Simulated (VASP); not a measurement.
All values below come from PBE GGA, VASP's PBE PAW potentials (set 64) (plane waves; VASP).

VASP input:

KPOINTS:
```
Automatic mesh
0
Gamma
8 8 8
0 0 0
```

**POSCAR**
```
TbN
1
    0.0000000000     2.4717630721     2.4717630721
    2.4717630721     0.0000000000     2.4717630721
    2.4717630721     2.4717630721     0.0000000000
Tb N
1 1
Direct
  0.5000000000   0.5000000000   0.5000000000
  0.0000000000   0.0000000000   0.0000000000
```

**INCAR**
```
# general
SYSTEM  = TbN
PREC    = Accurate
ENCUT   = 500
LREAL   = .FALSE.
LASPH   = .TRUE.

# electronic loop
EDIFF   = 1E-6
NELM    = 100
ALGO    = Normal
LMAXMIX = 6

# smearing
ISMEAR  = 0
SIGMA   = 0.05

# functional
GGA     = PE

# output
LWAVE   = .FALSE.
LCHARG  = .TRUE.
```

POTCAR, in this order: Tb_3 N (PBE.64 set). Program: vasp_std.

The resulting files:

**OSZICAR**
```
       N       E                     dE             d eps       ncg     rms          rms(c)
DAV:   1     0.395483930764E+02    0.39548E+02   -0.68194E+03   638   0.118E+03
DAV:   2    -0.145418659987E+02   -0.54090E+02   -0.50215E+02   728   0.244E+02
DAV:   3    -0.184537910599E+02   -0.39119E+01   -0.38460E+01   824   0.460E+01
DAV:   4    -0.185349785112E+02   -0.81187E-01   -0.81024E-01   772   0.651E+00
DAV:   5    -0.185367037597E+02   -0.17252E-02   -0.17245E-02   809   0.774E-01    0.272E+01
DAV:   6    -0.163976069824E+02    0.21391E+01   -0.18229E+01   752   0.260E+01    0.247E+01
DAV:   7    -0.162319788783E+02    0.16563E+00   -0.13389E+00   686   0.829E+00    0.170E+01
DAV:   8    -0.162348906069E+02   -0.29117E-02   -0.11988E-01   683   0.372E+00    0.573E+00
DAV:   9    -0.162305103308E+02    0.43803E-02   -0.13555E-02   728   0.998E-01    0.665E-01
DAV:  10    -0.162307724093E+02   -0.26208E-03   -0.45326E-04   752   0.231E-01    0.539E-01
DAV:  11    -0.162307539520E+02    0.18457E-04   -0.10924E-04   722   0.906E-02    0.260E-02
DAV:  12    -0.162307543447E+02   -0.39272E-06   -0.33463E-06   798   0.209E-02
   1 F= -.16230754E+02 E0= -.16230593E+02  d E =-.322370E-03
```

### OUTCAR
```
------------------------ aborting loop because EDIFF is reached ----------------------------------------
  FORCE on cell =-STRESS in cart. coord.  units (eV):
  Direction    XX          YY          ZZ          XY          YZ          ZX
  --------------------------------------------------------------------------------------
  Total       -0.0023928     -0.0023928     -0.0023928      0.0000000      0.0000000      0.0000000
  in kB       -0.1269297     -0.1269297     -0.1269297      0.0000000      0.0000000      0.0000000
  external PRESSURE =      -0.1269297 kB  Pullay stress =       0.0000000 kB
  volume of cell :       30.20
      direct lattice vectors                 reciprocal lattice vectors
     0.000000000  2.471763072  2.471763072    -0.202284760  0.202284760  0.202284760
     2.471763072  0.000000000  2.471763072     0.202284760 -0.202284760  0.202284760
     2.471763072  2.471763072  0.000000000     0.202284760  0.202284760 -0.202284760
  FREE ENERGIE OF THE ION-ELECTRON SYSTEM (eV)
  ---------------------------------------------------
  free  energy   TOTEN  =       -16.2307543447 eV

  energy  without entropy=      -16.2304319750  energy(sigma->0) =      -16.23059316
```
(Selected blocks of OUTCAR.)

The 4f electrons are frozen in the core of the lanthanide potential, so 4f levels, which can set the real gap, and their magnetism are missing.

The structure comes from a computed database's TbN entry (Fm-3m); how it stands against other phases isn't given here. It was relaxed first.
